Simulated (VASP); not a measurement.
Level of theory: PBE GGA, VASP's PBE PAW potentials (set 64) (plane waves; VASP).

The input files of a VASP run:

### INCAR
```
ISMEAR=0   # Gaussian
NELM=100   # most electronic steps
LMAXMIX=4   # l cut-off of mixed one-centre charges
ENCUT=520
LCHARG=.FALSE.
PREC=Accurate
LASPH=.TRUE.
ALGO=Normal   # blocked Davidson
EDIFF=1E-6   # SCF stop (eV)
LWAVE=.TRUE.
SYSTEM=KBr
SIGMA=0.05   # width (eV)
LREAL=.FALSE.   # projection in real space or not
GGA=PE   # PBE
```

File KPOINTS:
```
Automatic mesh
0
Gamma
6 6 6
0 0 0
```

### POSCAR
```
KBr
1
    0.0000000000     3.3858272661     3.3858272661
    3.3858272661     0.0000000000     3.3858272661
    3.3858272661     3.3858272661     0.0000000000
K Br
1 1
Direct
  0.0000000000   0.0000000000   0.0000000000
  0.5000000000   0.5000000000   0.5000000000
```

POTCAR, in this order: K_sv Br (PBE.64 set). Program: vasp_std.

Output

**OUTCAR**
```
 ion  position               nearest neighbor table
   1  0.000  0.000  0.000-
   2  0.500  0.500  0.500-
  LATTYP: Found a face centered cubic cell.
 ALAT       =     6.7716545322
 Subroutine PRICEL returns:
 Original cell was already a primitive cell.
 Subroutine GETGRP returns: Found 48 space group operations
The static configuration has the point symmetry O_h .
The dynamic configuration has the point symmetry O_h .
 Subroutine INISYM returns: Found 48 space group operations
 Subroutine IBZKPT returns following result:
 Found     16 irreducible k-points:

 Following reciprocal coordinates:
            Coordinates               Weight
  0.000000  0.000000  0.000000      1.000000
  0.166667  0.000000  0.000000      8.000000
  0.333333  0.000000  0.000000      8.000000
  0.500000  0.000000  0.000000      4.000000
  0.166667  0.166667  0.000000      6.000000
  0.333333  0.166667  0.000000     24.000000
  0.500000  0.166667  0.000000     24.000000
 -0.333333  0.166667  0.000000     24.000000
 -0.166667  0.166667  0.000000     12.000000
...
```

File OSZICAR:
```
       N       E                     dE             d eps       ncg     rms          rms(c)
DAV:   1     0.101150471840E+03    0.10115E+03   -0.68232E+03   384   0.115E+03
DAV:   2     0.393047948372E+00   -0.10076E+03   -0.92025E+02   476   0.261E+02
DAV:   3    -0.616068495813E+01   -0.65537E+01   -0.65152E+01   484   0.608E+01
DAV:   4    -0.641344222618E+01   -0.25276E+00   -0.25245E+00   724   0.106E+01
DAV:   5    -0.641410773449E+01   -0.66551E-03   -0.66550E-03   476   0.632E-01    0.276E+00
DAV:   6    -0.622403285304E+01    0.19007E+00   -0.30703E-01   464   0.280E+00    0.199E+00
DAV:   7    -0.620984509734E+01    0.14188E-01   -0.14392E-01   492   0.218E+00    0.971E-01
DAV:   8    -0.622031341491E+01   -0.10468E-01   -0.17854E-02   532   0.107E+00    0.133E-01
DAV:   9    -0.622099233090E+01   -0.67892E-03   -0.84614E-04   492   0.195E-01    0.846E-02
DAV:  10    -0.622149441688E+01   -0.50209E-03   -0.57489E-04   440   0.175E-01    0.158E-02
DAV:  11    -0.622149869092E+01   -0.42740E-05   -0.20104E-05   524   0.298E-02    0.521E-03
DAV:  12    -0.622150184857E+01   -0.31576E-05   -0.39067E-06   448   0.174E-02    0.460E-03
DAV:  13    -0.622150219366E+01   -0.34509E-06   -0.59436E-07   360   0.481E-03
   1 F= -.62215022E+01 E0= -.62215022E+01  d E =-.139041E-11
```

File OUTCAR:
```
------------------------ aborting loop because EDIFF is reached ----------------------------------------
  FORCE on cell =-STRESS in cart. coord.  units (eV):
  Direction    XX          YY          ZZ          XY          YZ          ZX
  --------------------------------------------------------------------------------------
  Total       -0.1665961     -0.1665961     -0.1665961      0.0000000      0.0000000      0.0000000
  in kB       -3.4383570     -3.4383570     -3.4383570      0.0000000      0.0000000      0.0000000
  external PRESSURE =      -3.4383570 kB  Pullay stress =       0.0000000 kB
  volume of cell :       77.63
      direct lattice vectors                 reciprocal lattice vectors
     0.000000000  3.385827266  3.385827266    -0.147674397  0.147674397  0.147674397
     3.385827266  0.000000000  3.385827266     0.147674397 -0.147674397  0.147674397
     3.385827266  3.385827266  0.000000000     0.147674397  0.147674397 -0.147674397
  FREE ENERGIE OF THE ION-ELECTRON SYSTEM (eV)
  ---------------------------------------------------
  free  energy   TOTEN  =        -6.2215021937 eV

  energy  without entropy=       -6.2215021937  energy(sigma->0) =       -6.22150219
```
(Selected blocks of OUTCAR.)

The compound is KBr in the rock salt structure. The cell comes from an earlier relaxation, which changed the volume by +8 % from a guessed starting cell. It isn't fully relaxed at the settings above: the pressure of -3.4 kB shows that it is still somewhat too large and would shrink.
